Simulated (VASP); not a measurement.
Computed with PBE GGA, VASP's PBE PAW potentials (set 64) (plane waves; VASP).

Input for VASP

### KPOINTS
```
Automatic mesh
0
Monkhorst-Pack
2 2 2
0 0 0
```

### INCAR
```
# general
SYSTEM=Al32B
PREC  =Normal
ENCUT =400
LREAL =Auto   # projection in real space or not
LASPH =.TRUE.   # aspherical one-centre terms
ISYM  =0

# electronic loop
EDIFF =1E-5   # SCF stop (eV)
NELM  =100
NELMIN=4
ALGO  =Fast   # Davidson, then RMM-DIIS

# smearing
ISMEAR=1   # Methfessel-Paxton
SIGMA =0.1

# functional
GGA   =PE

# ions
IBRION=2
NSW   =60
ISIF  =2
EDIFFG=-0.03   # ionic stop

# output
LWAVE =.FALSE.
LCHARG=.FALSE.
```

**POSCAR**
```
Al32B
1
    8.0715331257    -0.0000000000    -0.0000000000
   -0.0000000000     8.0715331257     0.0000000000
    0.0000000000     0.0000000000     8.0715331257
Al B
32 1
Direct
  0.5003760000   0.0015420000  -0.0015490000
  0.7500800000   0.2529110000   0.0029360000
  0.7472270000  -0.0021690000   0.2466780000
 -0.0004380000  -0.0034820000  -0.0003200000
  0.2511050000   0.2483590000   0.0013060000
  0.5006730000   0.4964740000   0.0004360000
  0.7482170000   0.7493710000  -0.0016040000
  0.2514310000  -0.0004410000   0.2474580000
  0.5003310000   0.2520760000   0.2485660000
  0.7479400000   0.4991700000   0.2532320000
  0.5035260000   0.0012770000   0.5029840000
  0.7525610000   0.2490960000   0.4969790000
  0.7511360000   0.0004280000   0.7489750000
 -0.0020370000   0.4993080000  -0.0002300000
  0.2482910000   0.7484580000  -0.0003130000
  0.0026710000   0.2506390000   0.2483960000
  0.2483550000   0.4996640000   0.2478180000
  0.4977880000   0.7501040000   0.2469420000
 -0.0001220000  -0.0010210000   0.5015380000
  0.2518280000   0.2514160000   0.5014010000
  0.4990640000   0.5012450000   0.4988140000
  0.7505390000   0.7487100000   0.4995940000
  0.2467520000  -0.0019060000   0.7534930000
  0.4980040000   0.2514180000   0.7511150000
  0.7516590000   0.4998150000   0.7507160000
 -0.0032080000   0.7468340000   0.2477700000
 -0.0025790000   0.4970380000   0.4972540000
  0.2503950000   0.7476880000   0.5033490000
  0.0013450000   0.2503040000   0.7515350000
  0.2482510000   0.5031610000   0.7525130000
  0.5016760000   0.7498540000   0.7525340000
  0.0018130000   0.7511880000   0.7530660000
  0.2509900000   0.4990070000   0.5003910000
```

POTCAR, in this order: Al B (PBE.64 set). Program: vasp_std.

Output of the run:

**OSZICAR**
```
       N       E                     dE             d eps       ncg     rms          rms(c)
DAV:   1     0.125403713238E+03    0.12540E+03   -0.29959E+04   528   0.979E+02
DAV:   2    -0.111710346131E+03   -0.23711E+03   -0.22468E+03   612   0.142E+02
DAV:   3    -0.128139863757E+03   -0.16430E+02   -0.15683E+02   648   0.312E+01
DAV:   4    -0.128549506558E+03   -0.40964E+00   -0.40367E+00   632   0.503E+00
DAV:   5    -0.128556601001E+03   -0.70944E-02   -0.70811E-02   648   0.688E-01    0.112E+01
RMM:   6    -0.123977267436E+03    0.45793E+01   -0.17229E+01   528   0.735E+00    0.485E+00
RMM:   7    -0.123694332269E+03    0.28294E+00   -0.12020E+00   528   0.296E+00    0.298E+00
RMM:   8    -0.123594590147E+03    0.99742E-01   -0.46750E-01   551   0.130E+00    0.882E-01
RMM:   9    -0.123573674877E+03    0.20915E-01   -0.54838E-02   533   0.607E-01    0.240E-01
RMM:  10    -0.123573902871E+03   -0.22799E-03   -0.10827E-02   555   0.243E-01    0.190E-01
RMM:  11    -0.123574077524E+03   -0.17465E-03   -0.25567E-03   554   0.110E-01    0.370E-02
RMM:  12    -0.123574027623E+03    0.49901E-04   -0.67682E-04   528   0.623E-02    0.401E-02
RMM:  13    -0.123574033114E+03   -0.54913E-05   -0.99501E-05   503   0.284E-02
   1 F= -.12357403E+03 E0= -.12357026E+03  d E =-.123574E+03
       N       E                     dE             d eps       ncg     rms          rms(c)
DAV:   1    -0.123919238767E+03   -0.34521E+00   -0.50187E+00   608   0.744E+00    0.851E-01
RMM:   2    -0.123922777862E+03   -0.35391E-02   -0.60512E-01   528   0.248E+00    0.513E-01
RMM:   3    -0.123915298306E+03    0.74796E-02   -0.50374E-02   528   0.786E-01    0.254E-01
RMM:   4    -0.123915023252E+03    0.27505E-03   -0.19398E-02   528   0.373E-01    0.152E-01
RMM:   5    -0.123915045443E+03   -0.22191E-04   -0.29142E-03   532   0.166E-01    0.126E-01
RMM:   6    -0.123915068365E+03   -0.22923E-04   -0.79291E-04   539   0.812E-02    0.215E-02
RMM:   7    -0.123915078182E+03   -0.98170E-05   -0.27380E-04   535   0.426E-02    0.309E-02
RMM:   8    -0.123915073874E+03    0.43082E-05   -0.45673E-05   427   0.205E-02
   2 F= -.12391507E+03 E0= -.12391138E+03  d E =-.341041E+00
       N       E                     dE             d eps       ncg     rms          rms(c)
DAV:   1    -0.123961431579E+03   -0.46353E-01   -0.13894E+00   576   0.394E+00    0.457E-01
RMM:   2    -0.123960966352E+03    0.46523E-03   -0.15870E-01   528   0.130E+00    0.240E-01
RMM:   3    -0.123959373441E+03    0.15929E-02   -0.13042E-02   528   0.408E-01    0.130E-01
RMM:   4    -0.123959347113E+03    0.26328E-04   -0.46541E-03   528   0.189E-01    0.870E-02
RMM:   5    -0.123959364668E+03   -0.17555E-04   -0.79719E-04   530   0.848E-02    0.667E-02
RMM:   6    -0.123959358304E+03    0.63642E-05   -0.19245E-04   539   0.434E-02    0.653E-03
RMM:   7    -0.123959361429E+03   -0.31254E-05   -0.73267E-05   456   0.224E-02
   3 F= -.12395936E+03 E0= -.12395634E+03  d E =-.385328E+00
       N       E                     dE             d eps       ncg     rms          rms(c)
DAV:   1    -0.124000048246E+03   -0.40690E-01   -0.78517E-01   544   0.302E+00    0.360E-01
RMM:   2    -0.123999089005E+03    0.95924E-03   -0.44525E-02   528   0.676E-01    0.120E-01
RMM:   3    -0.123998911412E+03    0.17759E-03   -0.37994E-03   528   0.224E-01    0.102E-01
RMM:   4    -0.123998834724E+03    0.76688E-04   -0.85172E-04   535   0.941E-02    0.739E-02
RMM:   5    -0.123998840891E+03   -0.61669E-05   -0.14415E-04   537   0.413E-02    0.318E-02
RMM:   6    -0.123998841763E+03   -0.87167E-06   -0.44402E-05   410   0.213E-02
   4 F= -.12399884E+03 E0= -.12399624E+03  d E =-.394803E-01
       N       E                     dE             d eps       ncg     rms          rms(c)
DAV:   1    -0.124008444515E+03   -0.96036E-02   -0.47774E-01   544   0.234E+00    0.275E-01
RMM:   2    -0.124007743550E+03    0.70096E-03   -0.26590E-02   528   0.521E-01    0.933E-02
RMM:   3    -0.124007652031E+03    0.91519E-04   -0.22919E-03   528   0.174E-01    0.826E-02
RMM:   4    -0.124007609567E+03    0.42464E-04   -0.50084E-04   538   0.728E-02    0.624E-02
RMM:   5    -0.124007612348E+03   -0.27806E-05   -0.93850E-05   536   0.324E-02
   5 F= -.12400761E+03 E0= -.12400436E+03  d E =-.482509E-01
       N       E                     dE             d eps       ncg     rms          rms(c)
DAV:   1    -0.124020621346E+03   -0.13012E-01   -0.41584E-01   544   0.214E+00    0.256E-01
RMM:   2    -0.124020014843E+03    0.60650E-03   -0.20428E-02   528   0.476E-01    0.795E-02
RMM:   3    -0.124019919197E+03    0.95646E-04   -0.20378E-03   528   0.162E-01    0.718E-02
RMM:   4    -0.124019900949E+03    0.18248E-04   -0.38412E-04   537   0.661E-02    0.605E-02
RMM:   5    -0.124019900764E+03    0.18560E-06   -0.84610E-05   532   0.313E-02
   6 F= -.12401990E+03 E0= -.12401508E+03  d E =-.122884E-01
       N       E                     dE             d eps       ncg     rms          rms(c)
DAV:   1    -0.124020282193E+03   -0.38124E-03   -0.16890E-02   640   0.431E-01    0.490E-02
RMM:   2    -0.124020256270E+03    0.25924E-04   -0.84253E-04   528   0.949E-02    0.170E-02
RMM:   3    -0.124020254785E+03    0.14843E-05   -0.91222E-05   530   0.342E-02    0.187E-02
RMM:   4    -0.124020254439E+03    0.34667E-06   -0.14725E-05   316   0.139E-02
   7 F= -.12402025E+03 E0= -.12401503E+03  d E =-.126421E-01
       N       E                     dE             d eps       ncg     rms          rms(c)
DAV:   1    -0.124021476039E+03   -0.12213E-02   -0.11925E-02   576   0.373E-01    0.360E-02
RMM:   2    -0.124021462622E+03    0.13417E-04   -0.37008E-04   528   0.665E-02    0.133E-02
RMM:   3    -0.124021462057E+03    0.56533E-06   -0.47289E-05   450   0.250E-02    0.974E-03
RMM:   4    -0.124021462123E+03   -0.66590E-07   -0.84542E-06   303   0.108E-02
   8 F= -.12402146E+03 E0= -.12401648E+03  d E =-.120768E-02
       N       E                     dE             d eps       ncg     rms          rms(c)
DAV:   1    -0.124022675568E+03   -0.12135E-02   -0.65432E-02   528   0.873E-01    0.831E-02
RMM:   2    -0.124022603446E+03    0.72122E-04   -0.20357E-03   528   0.156E-01    0.311E-02
RMM:   3    -0.124022602489E+03    0.95692E-06   -0.26709E-04   528   0.589E-02    0.242E-02
RMM:   4    -0.124022603707E+03   -0.12189E-05   -0.45763E-05   421   0.237E-02
   9 F= -.12402260E+03 E0= -.12401819E+03  d E =-.234927E-02
       N       E                     dE             d eps       ncg     rms          rms(c)
DAV:   1    -0.124023176180E+03   -0.57369E-03   -0.26427E-02   544   0.554E-01    0.483E-02
RMM:   2    -0.124023149093E+03    0.27088E-04   -0.79364E-04   528   0.941E-02    0.218E-02
RMM:   3    -0.124023138982E+03    0.10111E-04   -0.97333E-05   525   0.338E-02    0.129E-02
RMM:   4    -0.124023137912E+03    0.10696E-05   -0.18252E-05   330   0.145E-02
  10 F= -.12402314E+03 E0= -.12401880E+03  d E =-.534205E-03
```

### OUTCAR
```
------------------------ aborting loop because EDIFF is reached ----------------------------------------
  FORCE on cell =-STRESS in cart. coord.  units (eV):
  Direction    XX          YY          ZZ          XY          YZ          ZX
  --------------------------------------------------------------------------------------
  Total        6.9555630      6.9711510      6.9196627     -0.0096894      0.0166839      0.0143706
  in kB       21.1921378     21.2396311     21.0827573     -0.0295215      0.0508323      0.0437841
  external PRESSURE =      21.1715087 kB  Pullay stress =       0.0000000 kB
  volume of cell :      525.86
      direct lattice vectors                 reciprocal lattice vectors
     8.071533126  0.000000000  0.000000000     0.123892200  0.000000000  0.000000000
     0.000000000  8.071533126  0.000000000     0.000000000  0.123892200  0.000000000
     0.000000000  0.000000000  8.071533126     0.000000000  0.000000000  0.123892200
 POSITION                                       TOTAL-FORCE (eV/Angst)
 -----------------------------------------------------------------------------------
      4.07703      8.07031      8.07145         0.012706     -0.003712      0.000722
      6.05357      1.97282      0.00067        -0.001090     -0.017422      0.002609
      6.05015      8.06722      1.97407         0.005088      0.002620     -0.008410
      8.02663      8.06635      0.00054        -0.010585      0.006541     -0.000670
      2.01775      1.99512      0.00219        -0.003380     -0.002191     -0.006607
      4.05241      4.03366      8.07099         0.003566      0.000933      0.002886
      6.05107      6.09252      8.07066         0.005389      0.013885      0.007200
      2.01746      8.06767      2.00070        -0.000929      0.004941      0.000702
      4.05510      1.99208      1.99799         0.003270      0.005773      0.000090
      6.04779      4.03240      1.99595         0.003592      0.001141      0.003131
      4.05988      8.06736      4.03699        -0.006625      0.009743     -0.000390
      6.05554      1.99197      4.03509        -0.006562     -0.000673      0.000189
      6.05327      8.07047      6.09681        -0.002465     -0.003601      0.012041
      8.04661      4.03243      0.00027        -0.000420      0.001855     -0.000796
      2.01578      6.07151      0.00436         0.002095     -0.000195     -0.003930
      8.04806      1.98930      1.99562         0.002170      0.011390      0.000701
      2.01042      4.03078      1.91663         0.006188      0.005156      0.010046
      4.05577      6.07330      1.99808        -0.001906     -0.007961     -0.003912
      8.05488      8.06658      4.03496        -0.006947      0.007505      0.005600
      2.02248      1.91614      4.04211        -0.002865     -0.026043     -0.005914
      4.13551      4.03383      4.03763         0.001559     -0.007571     -0.002335
      6.05479      6.07081      4.03602         0.000526     -0.000252      0.000239
      2.01699      8.06884      6.07956         0.002297      0.006842     -0.004581
      4.05939      1.99636      6.07533        -0.010337     -0.010728      0.004368
      6.05328      4.03188      6.07222         0.000972      0.005698      0.003135
      8.04730      6.07231      1.99737         0.004230     -0.005032     -0.002520
      7.96805      4.02934      4.02996         0.009229      0.005302      0.006181
      2.02291      6.15375      4.04249        -0.005952     -0.017667     -0.005889
      8.05012      1.99211      6.07574        -0.001343      0.003679      0.001513
      2.01165      4.03587      6.15794         0.000829     -0.002462     -0.017112
      4.05740      6.07449      6.07667        -0.004056     -0.009190     -0.000419
      8.04787      6.07307      6.07554         0.006923     -0.006440     -0.001060
      2.01642      4.03319      4.03663        -0.005167      0.028136      0.003190
 -----------------------------------------------------------------------------------
    total drift:                                0.008369      0.018304     -0.003673
  FREE ENERGIE OF THE ION-ELECTRON SYSTEM (eV)
  ---------------------------------------------------
  free  energy   TOTEN  =      -124.0231379122 eV

  energy  without entropy=     -124.0101328685  energy(sigma->0) =     -124.01880290

 reached required accuracy - stopping structural energy minimisation
```
(Selected blocks of OUTCAR.)

**CONTCAR**
```
Al32B
   1.00000000000000
     8.0715331257000003    0.0000000000000000    0.0000000000000000
     0.0000000000000000    8.0715331257000003    0.0000000000000000
     0.0000000000000000    0.0000000000000000    8.0715331257000003
  Al              B
    32     1
Direct
     0.5051119038973370    0.9998484434247901    0.9999901323649828
     0.7499900115136920    0.2444166171065990    0.0000825197184862
     0.7495667980428856    0.9994655706736881    0.2445714770772859
     0.9944366759041261    0.9993579153669406    0.0000664704720749
     0.2499832275448809    0.2471792489370882    0.0002713099955116
     0.5020621442017295    0.4997385938610068    0.9999325830163188
     0.7496798706149809    0.7548161106862754    0.9998918135781345
     0.2499479242043937    0.9995215234613239    0.2478714020331345
     0.5023949737425258    0.2468027504722928    0.2475351480487376
     0.7492742706274392    0.4995835085732504    0.2472829798700961
     0.5029880218690798    0.9994835470020444    0.5001520860348901
     0.7502342965736293    0.2467890929563820    0.4999160772203403
     0.7499531941061307    0.9998683407598041    0.7553474022250558
     0.9969120508160034    0.4995871396616184    0.0000338390427962
     0.2497396297527988    0.7522122029256519    0.0005400512094738
     0.9970922429131154    0.2464581830006166    0.2472411829340068
     0.2490749263081824    0.4993824467206529    0.2374555928189567
     0.5024785879599281    0.7524344626096027    0.2475466154039207
     0.9979365834793152    0.9993861624546815    0.4999003232183676
     0.2505692395401057    0.2373946042031433    0.5007853265783496
     0.5123572593442784    0.4997599340526384    0.5002309068977762
     0.7501417638377074    0.7521265423228454    0.5000310873319864
     0.2498894369528271    0.9996669175328501    0.7532100031392676
     0.5029268423924768    0.2473331119911984    0.7526860927474290
     0.7499543703825050    0.4995185081042930    0.7523008960783110
     0.9969982326989923    0.7523120383899685    0.2474585960620389
     0.9871796166117138    0.4992043822502724    0.4992800508430743
     0.2506227228319586    0.7624014185291340    0.5008331248158275
     0.9973476915677923    0.2468062864468700    0.7527362776618458
     0.2492275393138451    0.5000122568535530    0.7629210301228998
     0.5026807963382499    0.7525819345556370    0.7528520895702733
     0.9970680921205551    0.7524057968243180    0.7527116036530409
     0.2498190619948275    0.4996804072889601    0.5001069082152976
```

At this cut-off the stress carries a Pulay error, which pulls relaxed volumes low.

The cell is a supercell with a defect, built from Al (fcc): B between interstitial sites. The run is not spin-polarised, so no state with unpaired spins was tried.
